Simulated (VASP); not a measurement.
Consider the following.

```yaml
crystal:
  lattice:
    - [1.65130, -2.84591, 0.00000]
    - [1.65130, 2.84591, 0.00000]
    - [0.00000, 0.00000, 5.30697]
  atoms:
    - { symbol: Zn, position: [0.66667, 0.33333, 0.50144] }
    - { symbol: Zn, position: [0.33333, 0.66667, 0.00144] }
    - { symbol: O, position: [0.66667, 0.33333, 0.88056] }
    - { symbol: O, position: [0.33333, 0.66667, 0.38056] }
```

All values below come from PBE GGA, VASP's PBE PAW potentials (set 64) (plane waves; VASP). Numerical set-up: 600 eV cut-off, 8×8×6 Γ-centred mesh, Gaussian smearing of 0.050 eV, potentials Zn O.

Give the stress tensor in GPa (positive for a compressed cell).

```
-1.26   0.00   0.00
 0.00  -0.47   0.00
 0.00   0.00  -0.49
```
The pressure is its mean diagonal, -0.74 GPa.

The compound is ZnO in the wurtzite structure. This cell was strained or had an atom moved on purpose.
